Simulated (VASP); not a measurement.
# BMoW (P6mm) in VASP: relaxation of cell and atoms with PBE

Aim: the relaxation of cell and atoms of BMoW with PBE.

All numbers are computed with VASP 6.6.1; they aren't measurements. Logs are shortened: lines on timing, memory, paths and dates and some standing lists are left out, and cuts for length are marked.

**1. The cell of the first run**

It takes space group P6mm (No. 183, hexagonal). Conventional cell: a = 4.366 Å, b = 4.366 Å, c = 5.351 Å, α = 90.00°, β = 90.00°, γ = 120.00°. B (site symmetry 6mm) has 1 B at 1.75 Å within 2.3 Å. Within 2.3 Å of B (site symmetry 6mm) lie 1 B at 1.75 Å. Mo (site symmetry 3m) has 3 Mo at 2.52 Å and 2 W at 2.67 to 2.68 Å and 3 B at 2.71 Å within 3.3 Å. Within 3.3 Å of W (site symmetry 3m) lie 3 W at 2.52 Å and 6 B at 2.52 to 3.03 Å and 2 Mo at 2.67 to 2.68 Å.

The cell was built from a structure type or drawn by symmetry, and may not be a known phase.

**2. Relaxation of cell and atoms, PBE**

Input file INCAR:

```
PREC = Accurate ; ENCUT = 500
EDIFF = 1E-7 ; ISMEAR = 0
SIGMA = 0.1 ; LREAL = False
LASPH = True ; NELM = 120
ALGO = Normal ; ISIF = 3
LWAVE = False ; LCHARG = False
GGA = PE ; IBRION = 2
NSW = 100 ; EDIFFG = -0.01
GGA_COMPAT = False ; NELMIN = 4
```

Input file KPOINTS:

```
regular mesh
0
Gamma
  12 12 8
```

Input file POSCAR:

```
BMoW
1.0
    4.3655442223      0.0000000000      0.0000000000
   -2.1827721111      3.7806721978      0.0000000000
    0.0000000000      0.0000000000      5.3505786706
B Mo W
2 2 2
Direct
    0.0000000000      0.0000000000      0.5077535278
    0.0000000000      0.0000000000      0.8344056041
    0.3333333333      0.6666666667      0.3200962331
    0.6666666667      0.3333333333      0.3200962331
    0.3333333333      0.6666666667      0.8206485509
    0.6666666667      0.3333333333      0.8206485509
```

Potentials or basis: VASP PAW PBE potentials, release 64 (B, Mo_sv, W_sv).

Run with:

```console
cat potpaw_PBE.64/B/POTCAR potpaw_PBE.64/Mo_sv/POTCAR potpaw_PBE.64/W_sv/POTCAR > POTCAR
mpirun -np 1 vasp_std > vasp.out
```

OUTCAR:

```text
PREC = Accurate
   ENCUT = 500
   EDIFF = 1E-7
   ISMEAR = 0
   LREAL = False
   LASPH = True
   NELM = 120
   ISIF = 3
   GGA = PE
   IBRION = 2
   NSW = 100
   EDIFFG = -0.01
   NELMIN = 4

 ion  position               nearest neighbor table
   1  0.000  0.000  0.508-   2 1.75   3 2.71   4 2.71   3 2.71   4 2.71   4 2.71   3 2.71
   2  0.000  0.000  0.834-   1 1.75   5 2.52   6 2.52   5 2.52   6 2.52   6 2.52   5 2.52
   3  0.333  0.667  0.320-   4 2.52   4 2.52   4 2.52   5 2.67   5 2.68   1 2.71   1 2.71   1 2.71

   4  0.667  0.333  0.320-   3 2.52   3 2.52   3 2.52   6 2.67   6 2.68   1 2.71   1 2.71   1 2.71

   5  0.333  0.667  0.821-   6 2.52   6 2.52   6 2.52   2 2.52   2 2.52   2 2.52   3 2.67   3 2.68

   6  0.667  0.333  0.821-   5 2.52   5 2.52   5 2.52   2 2.52   2 2.52   2 2.52   4 2.67   4 2.68

  LATTYP: Found a hexagonal cell.
 ALAT       =     4.3655442223
 C/A-ratio  =     1.2256384080

  Lattice vectors:

 A1 = (   4.3655442223,   0.0000000000,   0.0000000000)
 A2 = (  -2.1827721111,   3.7806721978,   0.0000000000)
 A3 = (   0.0000000000,   0.0000000000,   5.3505786706)

Analysis of symmetry for initial positions (statically):
=====================================================================
 Subroutine PRICEL returns:
 Original cell was already a primitive cell.

 Routine SETGRP: Setting up the symmetry group for a
 hexagonal supercell.

 Subroutine GETGRP returns: Found 12 space group operations
 (whereof 12 operations were pure point group operations)
 out of a pool of 24 trial point group operations.

The static configuration has the point symmetry C_6v.

Analysis of symmetry for dynamics (positions and initial velocities):
=====================================================================
 Subroutine PRICEL returns:
 Original cell was already a primitive cell.

 Routine SETGRP: Setting up the symmetry group for a
 hexagonal supercell.

 Subroutine GETGRP returns: Found 12 space group operations
 (whereof 12 operations were pure point group operations)
 out of a pool of 24 trial point group operations.

The dynamic configuration has the point symmetry C_6v.

 Subroutine INISYM returns: Found 12 space group operations
 (whereof 12 operations are pure point group operations),
 and found     1 'primitive' translations

----------------------------------------------------------------------------------------

                                     Primitive cell

  volume of cell :      88.3097

  direct lattice vectors                    reciprocal lattice vectors
     4.365544222  0.000000000  0.000000000     0.229066515  0.132251614  0.000000000
    -2.182772111  3.780672198  0.000000000     0.000000000  0.264503228  0.000000000
     0.000000000  0.000000000  5.350578671     0.000000000  0.000000000  0.186895673

  length of vectors
     4.365544222  4.365544222  5.350578671     0.264503228  0.264503228  0.186895673

  position of ions in fractional coordinates (direct lattice)
     0.000000000  0.000000000  0.507753528
     0.000000000  0.000000000  0.834405604
     0.333333333  0.666666667  0.320096233
     0.666666667  0.333333333  0.320096233
     0.333333333  0.666666667  0.820648551
     0.666666667  0.333333333  0.820648551

  ion indices of the primitive-cell ions
   primitive index   ion index
                 1           1
                 2           2
                 3           3
                 4           4
                 5           5
                 6           6

----------------------------------------------------------------------------------------

 KPOINTS: regular mesh

Automatic generation of k-mesh.
 Grid dimensions read from file:
 generate k-points for:   12   12    8

 Generating k-lattice:

  Cartesian coordinates                     Fractional coordinates (reciprocal lattice)
     0.019088876  0.011020968  0.000000000     0.083333333 -0.000000000  0.000000000
     0.000000000  0.022041936  0.000000000     0.000000000  0.083333333  0.000000000
     0.000000000  0.000000000  0.023361959     0.000000000  0.000000000  0.125000000

  Length of vectors
     0.022041936  0.022041936  0.023361959

  Shift w.r.t. Gamma in fractional coordinates (k-lattice)
     0.000000000  0.000000000  0.000000000

 Subroutine IBZKPT returns following result:
 ===========================================

 Found     95 irreducible k-points:

 Following reciprocal coordinates:
            Coordinates               Weight
  0.000000  0.000000  0.000000      1.000000
  0.083333  0.000000  0.000000      6.000000
  0.166667 -0.000000  0.000000      6.000000
  0.250000  0.000000  0.000000      6.000000
  0.333333 -0.000000  0.000000      6.000000
  0.416667 -0.000000  0.000000      6.000000
[... 16 lines left out ...]
  0.250000  0.000000  0.125000     12.000000
  0.333333 -0.000000  0.125000     12.000000
 [... further k-points ...]
   k-points           NKPTS =     95   k-points in BZ     NKDIM =     95   number of bands    NBANDS=     37
   number of dos      NEDOS =    301   number of ions     NIONS =      6
   total plane-waves  NPLWV =  40960
   dimension x,y,z NGX =    32 NGY =   32 NGZ =   40
   dimension x,y,z NGXF=    64 NGYF=   64 NGZF=   80
   ions per type =               2   2   2
   NGX,Y,Z   is equivalent  to a cutoff of  12.19, 12.19, 12.43 a.u.
   NGXF,Y,Z  is equivalent  to a cutoff of  24.37, 24.37, 24.86 a.u.
 SYSTEM =  unknown system
   PREC   = accura    normal or accurate (medium, high low for compatibility)
   ISTART =      0    job   : 0-new  1-cont  2-samecut
   ICHARG =      2    charge: 1-file 2-atom 10-const
   ISPIN  =      1    spin polarized calculation?
   LNONCOLLINEAR =      F non collinear calculations
   LSORBIT =      F    spin-orbit coupling
   LASPH  =      T    aspherical Exc in radial PAW
   ENCUT  =  500.0 eV  36.75 Ry    6.06 a.u.   7.96  7.96  9.76*2*pi/ulx,y,z
   NELM   =    120;   NELMIN=  4; NELMDL= -5     # of ELM steps
   EDIFF  = 0.1E-06   stopping-criterion for ELM
   LREAL  =      F    real-space projection
   EDIFFG = -.1E-01   stopping-criterion for IOM
   NSW    =    100    number of steps for IOM
   IBRION =      2    ionic relax: 0-MD 1-quasi-New 2-CG
   NFREE  =      1    steps in history (QN), initial steepest desc. (CG)
   ISIF   =      3    stress and relaxation
   ISYM   =      2    0-nonsym 1-usesym 2-fastsym
   POTIM  = 0.5000    time-step for ionic-motion
   TEBEG  =    0.0;   TEEND  =   0.0 temperature during run
   PSTRESS=    0.0 pullay stress
   NELECT =      62.0000    total number of electrons
   NUPDOWN=      -1.0000    fix difference up-down
   EMIN   =  10.00;   EMAX   =-10.00  energy-range for DOS
   EFERMI =   0.00;   METHOD = LEGACY
   ISMEAR =     0;   SIGMA  =   0.10  broadening in eV -4-tet -1-fermi 0-gaus
   EFERMI_NEDOS =   21; number of points for ismear=-14 and -15
   IALGO  =     38    algorithm
   IMIX   =      4    mixing-type and parameters
     AMIX     =   0.40;   BMIX     =  1.00
     AMIX_MAG =   1.60;   BMIX_MAG =  1.00
  volume/ion in A,a.u.               =      14.72        99.32
  Fermi-wavevector in a.u.,A,eV,Ry     =   1.455021  2.749591 28.804715  2.117087
  Thomas-Fermi vector in A             =   2.572104
   LORBIT       =      0    0 simple, 1 ext, 2 COOP (PROOUT), +10 PAW based schemes
   GGA     = PE    functional components
   LHFCALC =     F    Hartree Fock is set to
   AEXX    =    0.0000 exact exchange contribution
   IVDW    =     0    specifies the selected vdW correction
   LEPSILON=     F    determine dielectric tensor
   LRPA    =     F    only Hartree local field effects (RPA)
 conjugate gradient relaxation of ions
 non-spin polarized calculation
 Gauss-broadening in eV      SIGMA  =   0.10
  energy-cutoff  :      500.00
  volume of cell :       88.31
 maximum number of plane-waves:      2304
 NGX is ok and might be reduce to    32
   NGX = 15   NGY = 15   NGZ = 19

--------------------------------------- Ionic step        1  -------------------------------------------

 number of electron      61.9999996 magnetization

 Free energy of the ion-electron system (eV)
  ---------------------------------------------------
  ext. energy  EPLUGINS =         0.00000000
  ---------------------------------------------------
  free energy    TOTEN  =       -54.16454196 eV

  energy without entropy =      -54.13822120  energy(sigma->0) =      -54.15138158

------------------------ aborting loop because EDIFF is reached ----------------------------------------

  FORCE on cell =-STRESS in cart. coord.  units (eV):
  Direction    XX          YY          ZZ          XY          YZ          ZX
  --------------------------------------------------------------------------------------
  -------------------------------------------------------------------------------------
  Total        0.6887177      0.6887177     -0.5818420      0.0000000      0.0000000      0.0000000
  in kB       12.4952123     12.4952123    -10.5561961      0.0000000      0.0000000      0.0000000
  external PRESSURE =       4.8114095 kB  Pullay stress =       0.0000000 kB
[... 101 lines left out ...]
  FREE ENERGIE OF THE ION-ELECTRON SYSTEM (eV)
  ---------------------------------------------------
  free  energy   TOTEN  =       -54.1677016447 eV

  energy  without entropy=      -54.1412274555  energy(sigma->0) =      -54.15446455

[... ionic steps 4 to 11 ...]

--------------------------------------- Ionic step       12  -------------------------------------------

 number of electron      61.9999997 magnetization

------------------------ aborting loop because EDIFF is reached ----------------------------------------

  FORCE on cell =-STRESS in cart. coord.  units (eV):
  Direction    XX          YY          ZZ          XY          YZ          ZX
  --------------------------------------------------------------------------------------
  -------------------------------------------------------------------------------------
  Total        0.0091888      0.0091888      0.0394753      0.0000000      0.0000000      0.0000000
  in kB        0.1666844      0.1666844      0.7160836      0.0000000      0.0000000      0.0000000
  external PRESSURE =       0.3498175 kB  Pullay stress =       0.0000000 kB
[... 65 lines left out ...]
  energy  without entropy=      -54.1417524982  energy(sigma->0) =      -54.15526914

--------------------------------------- Ionic step       14  -------------------------------------------

 number of electron      61.9999997 magnetization

 Free energy of the ion-electron system (eV)
  ---------------------------------------------------
  ext. energy  EPLUGINS =         0.00000000
  ---------------------------------------------------
  free energy    TOTEN  =       -54.16879684 eV

  energy without entropy =      -54.14178379  energy(sigma->0) =      -54.15529031

 E-fermi :   9.3266     XC(G=0): -12.3736

 val. band max:        9.3196135079   @ k =   0.1667   0.0833   0.2500
 cond. band min:       9.3325153720   @ k =   0.4167   0.1667   0.1250
 fundamental gap:      0.0129018641
 Fermi energy:         9.3265959619

 k-point     1 :       0.0000    0.0000    0.0000
  band No.  band energies     occupation
      1     -64.7944      2.00000
      2     -64.5616      2.00000
      3     -51.7491      2.00000
      4     -51.3616      2.00000
      5     -29.5280      2.00000
      6     -29.5280      2.00000
[... 949 lines left out ...]
     36      11.1451      0.00000
     37      12.1325      0.00000

 [... further k-points ...]

------------------------ aborting loop because EDIFF is reached ----------------------------------------

  FORCE on cell =-STRESS in cart. coord.  units (eV):
  Direction    XX          YY          ZZ          XY          YZ          ZX
  --------------------------------------------------------------------------------------
  -------------------------------------------------------------------------------------
  Total        0.0033012      0.0033012      0.0159226      0.0000000      0.0000000     -0.0000000
  in kB        0.0598727      0.0598727      0.2887836      0.0000000      0.0000000     -0.0000000
  external PRESSURE =       0.1361764 kB  Pullay stress =       0.0000000 kB
[... 21 lines left out ...]
  FREE ENERGIE OF THE ION-ELECTRON SYSTEM (eV)
  ---------------------------------------------------
  free  energy   TOTEN  =       -54.1687968374 eV

  energy  without entropy=      -54.1417837884  energy(sigma->0) =      -54.15529031

 reached required accuracy - stopping structural energy minimisation
```

Run time: 46 min. Hardware: 1 thread of Intel Xeon 8259CL, shared host; peak memory 0.41 GiB.

Results:

- Free energy: -54.1688 eV
- Relaxed volume: 14.72 Å³/atom
- Relaxed cell: a = 4.377 Å, b = 4.377 Å, c = 5.324 Å, α = 90.00°, β = 90.00°, γ = 120.00°
- Space group after relaxing (to 0.1 Å): P6mm (No. 183)
- Energy gained by relaxing: 0.7 meV/atom
- Ionic steps: 14
- Pressure after relaxing: 0.0 GPa
- Largest force after relaxing: 0.007 eV/Å
- Band gap on the k mesh: zero (bands 31 and 32 overlap by 0.67 eV)

Forces in eV/Å, atoms in the order of the input:
```
B    0.000  0.000  0.002
B    0.000  0.000 -0.007
Mo   0.000  0.000  0.000
Mo   0.000  0.000  0.000
W    0.000  0.000  0.002
W    0.000  0.000  0.002
```

Step by step:
| step | energy change (eV) | largest force (eV/Å) | pressure (GPa) | volume (Å³) |
| --- | --- | --- | --- | --- |
| 1 | 0.0000 | 0.0944 | 0.48 | 88.31 |
| 2 | -0.0016 | 0.0213 | -1.04 | 88.87 |
| 3 | -0.0032 | 0.0493 | -0.42 | 88.64 |
| 4 | -0.0033 | 0.0746 | 0.40 | 88.26 |
| 5 | -0.0036 | 0.0414 | 0.02 | 88.43 |
| 6 | -0.0037 | 0.0337 | 0.02 | 88.42 |
| 7 | -0.0039 | 0.0289 | 0.04 | 88.38 |
| 8 | -0.0041 | 0.0467 | 0.08 | 88.30 |
| 9 | -0.0041 | 0.0383 | 0.02 | 88.33 |
| 10 | -0.0042 | 0.0273 | -0.12 | 88.38 |
| 11 | -0.0042 | 0.0285 | -0.09 | 88.37 |
| 12 | -0.0042 | 0.0122 | 0.03 | 88.32 |
| 13 | -0.0042 | 0.0105 | 0.05 | 88.32 |
| 14 | -0.0043 | 0.0073 | 0.01 | 88.34 |

Final structure:
```cif
data_structure
_symmetry_space_group_name_H-M 'P 1'
_symmetry_Int_Tables_number 1
_cell_length_a 4.3770
_cell_length_b 4.3770
_cell_length_c 5.3244
_cell_angle_alpha 90.000
_cell_angle_beta 90.000
_cell_angle_gamma 120.000
_cell_volume 88.34
loop_
_atom_site_label
_atom_site_type_symbol
_atom_site_fract_x
_atom_site_fract_y
_atom_site_fract_z
_atom_site_occupancy
B1 B 0.00000 0.00000 0.51149 1
B2 B 0.00000 0.00000 0.83786 1
Mo1 Mo 0.33333 0.66667 0.31851 1
Mo2 Mo 0.66667 0.33333 0.31851 1
W1 W 0.33333 0.66667 0.81864 1
W2 W 0.66667 0.33333 0.81864 1
```

Caveat: spin-orbit coupling is left out, which moves the levels of the heavy elements.
